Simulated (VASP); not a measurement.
```
CELL_PARAMETERS angstrom
      1.49423    -2.58809     0.00000
      1.49423     2.58809     0.00000
      0.00000     0.00000     3.27064
ATOMIC_POSITIONS crystal
  Al 0.00000 0.00000 0.00000
  B  0.33333 0.66667 0.50000
  B  0.66667 0.33333 0.50000
```

The numbers are results of r2SCAN meta-GGA, VASP's PBE PAW potentials (set 64) (plane waves; VASP), not measurements. Settings: 520 eV cut-off, 13×13×11 Γ-centred mesh, tetrahedra with Blöchl corrections, potentials Al B.

The cores are frozen, which limits the accuracy of field gradients.

Give the principal components of the electric field gradient (V/Å²) and the asymmetry η at each nucleus.

| atom | Vxx | Vyy | Vzz | η |
|---|---|---|---|---|
| Al1 | -0.6 | -0.6 | 1.3 | 0.00 |
| B2 | -5.9 | -5.9 | 11.8 | 0.00 |
| B3 | -5.9 | -5.9 | 11.8 | 0.00 |

The compound is AlB2 in the AlB2 type structure. It was relaxed first.
